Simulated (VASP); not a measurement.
Computed with revPBE GGA, VASP's PBE PAW potentials (set 64) (plane waves; VASP).

The input files of a VASP run:

**KPOINTS**
```
Automatic mesh
0
gamma
 1 1 1
```

### INCAR
```
ALGO = All
EDIFF = 1E-6
ENCUT = 520
GGA = RE
ISMEAR = 0
ISPIN = 2
ISYM = 0
LASPH = .TRUE.
LCHARG = .FALSE.
LORBIT = 10
LREAL = .FALSE.
LWAVE = .FALSE.
MAGMOM = 1
NELM = 200
NUPDOWN = 1
PREC = Normal
SIGMA = 0.01
SYSTEM = H atom
```

### POSCAR
```
H atom
1
   12.0000000000     0.0000000000     0.0000000000
    0.0000000000    12.5000000000     0.0000000000
    0.0000000000     0.0000000000    13.0000000000
H
1
Direct
  0.0000000000   0.0000000000   0.0000000000
```

POTCAR, in this order: H (PBE.64 set). Program: vasp_gam. Read from the step before: WAVECAR.

What VASP printed:

### OSZICAR
```
       N       E                     dE             d eps       ncg     rms           ort
SDA:   1    -0.120057169227E+01   -0.12006E+01    0.00000E+00     5   0.143E-02   0.000E+00
CGA:   2    -0.120100738598E+01   -0.43569E-03   -0.43572E-03     5   0.557E-04  -0.234E-06
CGA:   3    -0.120102427040E+01   -0.16884E-04   -0.16890E-04     5   0.333E-05  -0.726E-07
CGA:   4    -0.120102540078E+01   -0.11304E-05   -0.11319E-05     5   0.431E-06  -0.126E-07
CGA:   5    -0.120102559148E+01   -0.19071E-06   -0.19105E-06     5   0.101E-06  -0.128E-08
   1 F= -.12010256E+01 E0= -.12010256E+01  d E =-.139011E-13  mag=     1.0000
```

### OUTCAR
```
------------------------ aborting loop because EDIFF is reached ----------------------------------------
  FORCE on cell =-STRESS in cart. coord.  units (eV):
  Direction    XX          YY          ZZ          XY          YZ          ZX
  --------------------------------------------------------------------------------------
  Total       -0.0098383     -0.0096877     -0.0096918     -0.0000000     -0.0000000     -0.0000000
  in kB       -0.0080835     -0.0079597     -0.0079630     -0.0000000     -0.0000000     -0.0000000
  external PRESSURE =      -0.0080021 kB  Pullay stress =       0.0000000 kB
  volume of cell :     1950.00
      direct lattice vectors                 reciprocal lattice vectors
    12.000000000  0.000000000  0.000000000     0.083333333  0.000000000  0.000000000
     0.000000000 12.500000000  0.000000000     0.000000000  0.080000000  0.000000000
     0.000000000  0.000000000 13.000000000     0.000000000  0.000000000  0.076923077
 POSITION                                       TOTAL-FORCE (eV/Angst)
 -----------------------------------------------------------------------------------
      0.00000      0.00000      0.00000        -0.000000      0.000000      0.000000
 -----------------------------------------------------------------------------------
    total drift:                               -0.000000      0.000000      0.000000
  FREE ENERGIE OF THE ION-ELECTRON SYSTEM (eV)
  ---------------------------------------------------
  free  energy   TOTEN  =        -1.2010255915 eV

  energy  without entropy=       -1.2010255915  energy(sigma->0) =       -1.20102559

 total charge

# of ion       s       p       d       tot
------------------------------------------
    1        0.383   0.000   0.000   0.383

 magnetization (x)

# of ion       s       p       d       tot
------------------------------------------
    1        0.383   0.000   0.000   0.383
```
(Selected blocks of OUTCAR.)

**OUTCAR**
```
 val. band max:       -7.6148838512   @ k =   0.0000   0.0000   0.0000

 cond. band min:      -0.2132371181   @ k =   0.0000   0.0000   0.0000


 Fermi energy:        -7.5635654362

 spin component 1

 k-point     1 :       0.0000    0.0000    0.0000
  band No.  band energies     occupation
      1      -7.6149      1.00000
      2      -0.2132      0.00000
      3       0.4099      0.00000
      4       0.4490      0.00000
      5       0.4930      0.00000

 Fermi energy:        -8.0616040789

 spin component 2

 k-point     1 :       0.0000    0.0000    0.0000
  band No.  band energies     occupation
      1       0.0403      0.00000
      2       0.9129      0.00000
      3       0.9252      0.00000
      4       0.9861      0.00000
      5       1.0099      0.00000
```

The one electron fills the 1s level, which is the atom's ground state.

The cell is a free atom in a box.
